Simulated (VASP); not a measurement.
# How uniaxial stress along [111] changes InSb (F-43m)

Strain engineering needs slopes: what does uniaxial stress along [111] do to the lattice and the band edges of InSb?

Main program and level: VASP 6.6.1; PBEsol; plane waves and PAW (In_d, Sb), in the first sound run; inputs show where later runs differ.

**1. The structure**

Symmetry: F-43m, No. 216, cubic system. The conventional cell has a = 6.479 Å, b = 6.479 Å, c = 6.479 Å, α = 90.00°, β = 90.00°, γ = 90.00°. Nearest to In lie 4 Sb at 2.81 Å. Sb has 4 In at 2.81 Å nearest. Farther neighbours are not listed.

**2. Relax the crystal, PBEsol**

The series starts from the cell that this level prefers, so that zero strain is near zero stress.

This step took 2 runs in a row; the last is shown.

Level: PBEsol; plane waves and PAW (In_d, Sb).

Contents of INCAR:

```
SYSTEM = InSb
PREC = Accurate
ENCUT = 450
EDIFF = 1E-07
NELM = 120
ISMEAR = 0
SIGMA = 0.02
LREAL = .FALSE.
ALGO = Normal
GGA = PS
NBANDS = 15
LASPH = .TRUE.
LORBIT = 11
LWAVE = .FALSE.
LCHARG = .FALSE.
KPAR = 16
IBRION = 2
NSW = 40
ISIF = 3
EDIFFG = -0.005
POTIM = 0.4
```

Contents of POSCAR:

```
InSb
1.0
    0.0000000000      3.2608859926      3.2608859926
    3.2608859926      0.0000000000      3.2608859926
    3.2608859926      3.2608859926      0.0000000000
In Sb
1 1
Direct
    0.0000000000      0.0000000000      0.0000000000
    0.2500000000      0.2500000000      0.2500000000
```

Contents of KPOINTS:

```
Automatic mesh
0
Gamma
8 8 8
0 0 0
```

The projector-augmented-wave data sets are In_d and Sb (PBE family, release 64).

Started as:

```console
mpirun -np 16 vasp_std
```

What it wrote:

```text
[banner, memory and clock lines left out]
running   16 mpi-ranks, on    1 nodes
[...]
|                                                                             |
|           W    W    AA    RRRRR   N    N  II  N    N   GGGG   !!!           |
|           W    W   A  A   R    R  NN   N  II  NN   N  G    G  !!!           |
|           W    W  A    A  R    R  N N  N  II  N N  N  G       !!!           |
|           W WW W  AAAAAA  RRRRR   N  N N  II  N  N N  G  GGG   !            |
|           WW  WW  A    A  R   R   N   NN  II  N   NN  G    G                |
|           W    W  A    A  R    R  N    N  II  N    N   GGGG   !!!           |
|                                                                             |
|     For optimal performance we recommend to set                             |
|       NCORE = 2 up to number-of-cores-per-socket                            |
|     NCORE specifies how many cores store one orbital (NPAR=cpu/NCORE).      |
|     This setting can greatly improve the performance of VASP for DFT.       |
[...]
|     You enforced a specific xc type in the INCAR file but a different       |
|     [... a line on the potential file left out ...]
|     I HOPE YOU KNOW WHAT YOU ARE DOING!                                     |
|                                                                             |

 LDA part: xc-table for (Slater+PW92), standard interpolation
 POSCAR, INCAR and KPOINTS ok, starting setup
[...]
entering main loop
       N       E                     dE             d eps       ncg     rms          rms(c)
DAV:   1     0.109302008138E+03    0.10930E+03   -0.73916E+03   870   0.106E+03
DAV:   2    -0.525982121484E+00   -0.10983E+03   -0.10683E+03   919   0.277E+02
DAV:   3    -0.763874222157E+01   -0.71128E+01   -0.70817E+01  1108   0.755E+01
DAV:   4    -0.782722606881E+01   -0.18848E+00   -0.18838E+00  1080   0.143E+01
[...]
DAV:  11    -0.769585218264E+01   -0.21065E-04   -0.36290E-05   975   0.516E-02    0.226E-02
DAV:  12    -0.769585279660E+01   -0.61397E-06   -0.13049E-06  1070   0.963E-03    0.597E-03
DAV:  13    -0.769585275064E+01    0.45963E-07   -0.60730E-07  1024   0.604E-03
   1 F= -.76958528E+01 E0= -.76958226E+01  d E =-.769585E+01
[...]
reached required accuracy - stopping structural energy minimisation
```

Elapsed: 5 s, on 16 MPI ranks of Intel Xeon 6975P-C (Granite Rapids), shared host; peak memory 3.1 GiB.

The logs omit lines about the potential files and the build; timing stands in the text.

Parts of OUTCAR (step 2):

```text
  Total       -0.0015933     -0.0015933     -0.0015933     -0.0000000      0.0000000     -0.0000000
  in kB       -0.0368094     -0.0368094     -0.0368094     -0.0000000      0.0000000     -0.0000000
  external PRESSURE =      -0.0368094 kB  Pullay stress =       0.0000000 kB

 POSITION                                       TOTAL-FORCE (eV/Angst)
 -----------------------------------------------------------------------------------
      0.00000      0.00000      0.00000        -0.000000     -0.000000      0.000000
      1.63044      1.63044      1.63044         0.000000      0.000000     -0.000000
 -----------------------------------------------------------------------------------
    total drift:                               -0.000000     -0.000000     -0.000000

  FREE ENERGIE OF THE ION-ELECTRON SYSTEM (eV)
  ---------------------------------------------------
  free  energy   TOTEN  =        -7.6958527506 eV

  energy  without entropy=       -7.6957924919  energy(sigma->0) =       -7.69582262

 reached required accuracy - stopping structural energy minimisation

[... 3 further parts left out ...]
[key lines of the parts left out:]
E-fermi :   4.7638
```

Read from the output:

```
energy(sigma→0) of the program : -7.6958 eV
stress, compression positive   : 0.00 along [111], 0.00 across it (mean), GPa
volume                         : 69.348 Å³
ionic steps                    : 1
```

**3. Strain across the axis, PBEsol**

One member in full: the axis is strained by 1 %, and the two directions across it are strained alike until their mean stress is under 0.012 GPa or five steps are spent.

This step took 3 runs, each at a new trial strain with the atoms of the one before; the last is shown.

Level: PBEsol; plane waves and PAW (In_d, Sb); cell typed or built by script.

Changes to INCAR since step 2:

```diff
@@ -15,7 +15,7 @@
 LCHARG = .FALSE.
-KPAR = 16
-IBRION = 2
-NSW = 40
-ISIF = 3
-EDIFFG = -0.005
-POTIM = 0.4
+KPAR = 4
+IBRION = 1
+NSW = 25
+ISIF = 2
+EDIFFG = -0.004
+POTIM = 0.3
```

Contents of POSCAR:

```
InSb
1.0
    0.0268939800      3.2800478620      3.2800478620
    3.2800478620      0.0268939800      3.2800478620
    3.2800478620      3.2800478620      0.0268939800
In Sb
1 1
Direct
    0.0006878492      0.0006878492      0.0006878492
    0.2493121508      0.2493121508      0.2493121508
```

KPOINTS is that of step 2.

Started as:

```console
mpirun -np 4 vasp_std
```

What it wrote:

```text
[banner, memory and clock lines left out]
running    4 mpi-ranks, on    1 nodes
[...]
[... a notice as in an earlier step ...]

 LDA part: xc-table for (Slater+PW92), standard interpolation
 POSCAR, INCAR and KPOINTS ok, starting setup
[...]
entering main loop
       N       E                     dE             d eps       ncg     rms          rms(c)
DAV:   1     0.108399613700E+03    0.10840E+03   -0.73809E+03  1957   0.106E+03
DAV:   2    -0.657915281485E+00   -0.10906E+03   -0.10589E+03  2118   0.270E+02
DAV:   3    -0.763846668330E+01   -0.69806E+01   -0.69540E+01  2510   0.747E+01
DAV:   4    -0.782477744551E+01   -0.18631E+00   -0.18625E+00  2369   0.145E+01
[...]
DAV:  11    -0.769447610999E+01   -0.21140E-04   -0.36180E-05  2216   0.526E-02    0.222E-02
DAV:  12    -0.769447666500E+01   -0.55501E-06   -0.13423E-06  2533   0.104E-02    0.598E-03
DAV:  13    -0.769447665355E+01    0.11443E-07   -0.64988E-07  2265   0.632E-03
   1 F= -.76944767E+01 E0= -.76944546E+01  d E =-.769448E+01
 BRION: g(F)=  0.239E-07 g(S)=  0.000E+00
 reached required accuracy - stopping structural energy minimisation
```

The job ended after 9 s (4 MPI ranks; peak memory 0.8 GiB; 23 s of CPU time).

From OUTCAR (step 3):

```text
  Total       -0.0977301     -0.0977301     -0.0977301     -0.0959077     -0.0959077     -0.0959077
  in kB       -2.2461706     -2.2461706     -2.2461706     -2.2042860     -2.2042860     -2.2042860
  external PRESSURE =      -2.2461706 kB  Pullay stress =       0.0000000 kB

 POSITION                                       TOTAL-FORCE (eV/Angst)
 -----------------------------------------------------------------------------------
      0.00453      0.00453      0.00453         0.000371      0.000371      0.000371
      1.64222      1.64222      1.64222        -0.000371     -0.000371     -0.000371
 -----------------------------------------------------------------------------------
    total drift:                               -0.000246     -0.000246     -0.000246

  FREE ENERGIE OF THE ION-ELECTRON SYSTEM (eV)
  ---------------------------------------------------
  free  energy   TOTEN  =        -7.6944766536 eV

  energy  without entropy=       -7.6944325762  energy(sigma->0) =       -7.69445461

[... 1 part as in an earlier step ...]

[... 3 further parts left out ...]
[key lines of the parts left out:]
E-fermi :   4.7328
```

Read from the output:

* energy(sigma→0) of the program: -7.6945 eV
* stress, compression positive: -0.67 along [111], 0.00 across it (mean), GPa
* ionic steps: 1

**4. Band edges, HSE06**

Short lines in KPOINTS_OPT sample the zone centre along and across the axis, for masses, and the other valleys.

Level: HSE06; plane waves and PAW (In_d, Sb); cell typed or built by script.

Contents of INCAR:

```
SYSTEM = InSb
PREC = Accurate
ENCUT = 450
EDIFF = 1E-06
NELM = 100
ISMEAR = 0
SIGMA = 0.02
LREAL = .FALSE.
ALGO = Normal
LHFCALC = .TRUE.
AEXX = 0.25
GGA = PE
HFSCREEN = 0.2
LASPH = .TRUE.
NBANDS = 14
PRECFOCK = Fast
LWAVE = .FALSE.
LCHARG = .FALSE.
KPAR = 4
```

POSCAR is that of step 3.

Contents of KPOINTS:

```
Automatic mesh
0
Gamma
4 4 4
0 0 0
```

Contents of KPOINTS_OPT:

```
Line mode
6
Line-mode
Reciprocal
  0.00000000   0.00000000   0.00000000
  0.03026331   0.03026331   0.03026331

  0.00000000   0.00000000   0.00000000
 -0.01830542   0.01830542   0.00000000

  0.31000000   0.31000000   0.00000000
  0.50000000   0.50000000   0.00000000

  0.00000000   0.31000000   0.31000000
  0.00000000   0.50000000   0.50000000

  0.45000000   0.45000000   0.45000000
  0.50000000   0.50000000   0.50000000

  0.45000000   0.00000000   0.00000000
  0.50000000   0.00000000   0.00000000

  0.42500000   0.42500000   0.00000000
  0.42521402   0.45110179   0.02610179

  0.50000000   0.50000000   0.50000000
  0.48169458   0.51830542   0.50000000
```

Started as:

```console
mpirun -np 4 vasp_std
```

What it wrote:

```text
[banner, memory and clock lines left out]
running    4 mpi-ranks, on    1 nodes
[...]
LDA part: xc-table for (Slater+PW92), standard interpolation
 found WAVECAR, reading the header
 POSCAR, INCAR and KPOINTS ok, starting setup
[...]
reading WAVECAR
 the WAVECAR file was read successfully
 initial charge from wavefunction
 entering main loop
       N       E                     dE             d eps       ncg     rms          rms(c)
DAV:   1    -0.835070877259E+01   -0.83507E+01   -0.22326E+00   442   0.141E+01    0.183E+01
DAV:   2    -0.837046816832E+01   -0.19759E-01   -0.63823E-02   432   0.218E+00    0.122E+01
DAV:   3    -0.836862031399E+01    0.18479E-02   -0.58428E-03   564   0.974E-01    0.768E+00
DAV:   4    -0.836783077534E+01    0.78954E-03   -0.50499E-04   438   0.295E-01    0.459E+00
DAV:   5    -0.836760991584E+01    0.22086E-03   -0.19894E-04   452   0.145E-01    0.275E+00
DAV:   6    -0.836755422237E+01    0.55693E-04   -0.45914E-05   432   0.733E-02    0.165E+00
DAV:   7    -0.836753974210E+01    0.14480E-04   -0.10311E-05   412   0.373E-02    0.980E-01
DAV:   8    -0.836753917543E+01    0.56666E-06   -0.37246E-06   418   0.198E-02
   1 F= -.83675392E+01 E0= -.83675392E+01  d E =-.455955E-28
 Start KPOINTS_OPT (optional k-point list driver)
k-point batch [1-13\48]
       N       E                     dE             ncg
DAV:   1     0.533714552920E+03   -0.20122E+03      364
DAV:   2    -0.125182249395E+04   -0.17855E+04      364
DAV:   3    -0.138985500602E+04   -0.13803E+03      478
DAV:   4    -0.139809751396E+04   -0.82425E+01      388
DAV:   5    -0.139828812413E+04   -0.19061E+00      522
DAV:   6    -0.139829164519E+04   -0.35211E-02      474
DAV:   7    -0.139829172381E+04   -0.78614E-04      514
DAV:   8    -0.139829172488E+04   -0.10730E-05      346
DAV:   9    -0.139829172501E+04   -0.13283E-06      248
[...]
k-point batch [40-48\48]
       N       E                     dE             ncg
DAV:   1     0.204003046924E+04   -0.38789E+04      258
DAV:   2     0.889176635259E+03   -0.11509E+04      288
DAV:   3     0.804758431717E+03   -0.84418E+02      300
DAV:   4     0.801966685791E+03   -0.27917E+01      346
DAV:   5     0.801849602393E+03   -0.11708E+00      404
DAV:   6     0.801847867826E+03   -0.17346E-02      346
DAV:   7     0.801847812355E+03   -0.55470E-04      380
DAV:   8     0.801847811688E+03   -0.66710E-06      270
```

The job ended after 4.4 min (4 MPI ranks; peak memory 1.1 GiB).

Parts of OUTCAR (step 4):

```text
  LATTYP: Found a trigonal (rhomboedric) cell.
 ALAT       =     4.6387661334
 COS(alpha) =     0.5081821825

 Subroutine GETGRP returns: Found  6 space group operations
 (whereof  6 operations were pure point group operations)

The static configuration has the point symmetry C_3v.

 Found     13 irreducible k-points:

   k-points           NKPTS =     13   k-points in BZ     NKDIM =     64   number of bands    NBANDS=     14

   dimension x,y,z NGX =    32 NGY =   32 NGZ =   32
   dimension x,y,z NGXF=    64 NGYF=   64 NGZF=   64

   ENCUT  =  450.0 eV  33.07 Ry    5.75 a.u.   8.02  8.02  8.02*2*pi/ulx,y,z

   NELECT =      18.0000    total number of electrons

  exchange ACFDT corr.  =         0.00000000  see jH, gK, PRB 81, 115126

 E-fermi :   4.6329

 k-point     1 :       0.0000    0.0000    0.0000
  band No.  band energies     occupation
    ...
      5     -11.8235      2.00000
      6      -7.0984      2.00000
      7       4.3887      2.00000
      8       4.4815      2.00000
      9       4.4815      2.00000
     10       4.8637      0.00000
     11       8.0550      0.00000
     12       8.1463      0.00000
     13       8.1464      0.00000
     14      11.0312      0.00000

 k-point     2 :       0.2500    0.0000    0.0000
  band No.  band energies     occupation
    ...
      5     -11.8234      2.00000
      6      -6.5200      2.00000
      7       0.7192      2.00000
      8       3.7971      2.00000
      9       3.8605      2.00000
     10       5.9095      0.00000
     11       8.8402      0.00000
     12       8.8922      0.00000
     13       9.9412      0.00000
     14      12.1789      0.00000

 POSITION                                       TOTAL-FORCE (eV/Angst)
 -----------------------------------------------------------------------------------
      0.00453      0.00453      0.00453        -0.009040     -0.009040     -0.009040
      1.64222      1.64222      1.64222         0.009040      0.009040      0.009040
 -----------------------------------------------------------------------------------
    total drift:                               -0.000201     -0.000201     -0.000293

  FREE ENERGIE OF THE ION-ELECTRON SYSTEM (eV)
  ---------------------------------------------------
  free  energy   TOTEN  =        -8.3675391754 eV

  energy  without entropy=       -8.3675391754  energy(sigma->0) =       -8.36753918

[... 1 part as in an earlier step ...]

[... 7 further parts left out ...]
```

Numbers from this step:

```
energy(sigma→0) of the program : -8.3675 eV
```

**5. The table**

Hybrid runs start from orbitals of a short PBEsol run, not shown.

The other members went through these steps as far as the tables show, with the same cutoff and, step by step, the same mesh; 42 runs are not shown. The session took 3.1 core hours (wall time by ranks) on a shared machine.

```tsv
strain along the axis (%)	strain across the axis (%)	stress along the axis, tension positive (GPa)	energy above the unstrained row (meV/atom)
-2.000	0.504	-1.298	2.766
-1.500	0.378	-0.957	1.517
-1.000	0.257	-0.621	0.648
-0.500	0.131	-0.301	0.147
0	0.000	0.004	0.000
0.500	-0.125	0.323	0.160
1.000	-0.237	0.665	0.684
1.500	-0.351	0.996	1.568
2.000	-0.457	1.335	2.820
```

Slopes at zero strain, from cubics through all rows: strain ratio -0.250, stress over strain 64 GPa.

Band edges at HSE06, counted from the valence-band top at Γ, with one row partly withheld:

```tsv
strain along the axis (%)	gap (eV)	conduction band at Γ (eV)	Δ or X valley along z (eV)	Δ or X valley along x (eV)	L valley along [111] (eV)	L valley along [-111] (eV)	second valence level below the top (eV)	third valence level below the top (eV)
-2.000	0.397	0.399	1.675	1.675	0.846	1.146	0.173	0.173
-1.500	0.407	0.408	1.715	1.715	?	1.147	0.135	0.135
-1.000	0.417	0.417	1.753	1.753	0.996	1.149	0.094	0.094
-0.500	0.432	0.432	1.790	1.790	1.078	1.155	0.048	0.048
0	0.449	0.449	1.826	1.826	1.162	1.162	0.000	0.000
0.500	0.415	0.415	1.812	1.812	1.196	1.122	0.000	0.048
1.000	0.382	0.382	1.795	1.795	1.229	1.083	0.000	0.093
1.500	0.345	0.345	1.775	1.775	1.260	1.043	0.000	0.141
2.000	0.309	0.309	1.753	1.753	1.290	1.004	0.000	0.187
```

Conduction masses, in electron masses:

```tsv
strain along the axis (%)	conduction mass at Γ, along the axis	conduction mass at Γ, across it	L [111] mass, longitudinal	L [111] mass, transverse along [1-10]
-2.000	0.028	0.031	1.563	0.097
-1.500	0.028	0.030	1.560	0.097
-1.000	0.027	0.029	1.591	0.098
-0.500	0.027	0.028	1.589	0.098
0	0.027	0.027	1.653	0.099
0.500	0.027	0.026	1.692	0.100
1.000	0.026	0.025	1.703	0.100
1.500	0.026	0.024	1.713	0.100
2.000	0.026	0.023	1.769	0.101
```

**6. Working out the slope**

The quantity to fit is the splitting of the L valleys ([111] less [-111]) at HSE06: -0.300, -0.152, -0.077, 0.000, 0.075, 0.145, 0.218, 0.287 eV in the rows shown.

A least-squares parabola through the 8 rows shown, with d the strain along the axis less the strain across it, in %: E = − 5.64e-4 d² + 0.1187 d − 6.16e-4 (eV), r.m.s. residual 9.3e-4 eV.

For the withheld row, d = -1.878, the fit gives -0.2254 eV.

**7. Checking the prediction**

The calculation gives -0.2261 eV, so the prediction is 0.0007 eV too high, within twice the residual of the fit.

The splitting is Ξu times 8/9 of d, with d as a fraction, so the linear term gives Ξu = 13.4 eV.

**8. Results**

| Quantity | Value |
| --- | --- |
| Poisson ratio | 0.250 |
| Young's modulus along the axis | 64 GPa |
| gap of the unstrained cell, HSE06 | 0.45 eV |
| shear deformation potential Ξu of the L valleys | 13.4 eV |
| error of the predicted row | 0.7 meV |

**Reading.** As a check, the curvature of the energy gives 62 GPa for the same modulus (energy per volume = E/2 × strain²), 2 % from the slope of the stress. At HSE06 the lowest conduction valley is Γ throughout, and the gap runs between 0.31 and 0.45 eV. The gap at PBEsol is under 0.05 eV in some or all rows and is left out; the elastic columns come from such cells and can be uneven. Hole masses are left out throughout, since the top bands are degenerate or cross in many series; of conduction masses, those of the Γ, L and (for Si and Ge under (001) strain) Δ valleys are kept where they change by under an eighth between rows. HSE06 ran on a coarser mesh than the semilocal levels. Spin-orbit coupling is left out at HSE06, so the valence splittings there lack it. Δ or X levels are the lowest on their line, refined by a parabola unless they lie at X; the gap is read from all points sampled and can differ from the lowest valley by some meV, or by tens of meV where strain moves the valence top off Γ. Temperature, zero-point motion and excitons are left out.

[Lines on the potential files, build, host, timing and source positions are cut from VASP's logs without a mark.]

[Logs are printed without paths, hosts, clocks, repeated set-up lines and the standing remarks that a program may print on its own settings, such as how far it seeks lower states.]

[Hosts, paths, dates, database ids (printed as entryN), source tags and the programs' standing remarks are cut or masked in the printed files.]

[In band tables of VASP the shares of atoms and orbitals are scaled to a sum of 1 inside the atoms' spheres.]
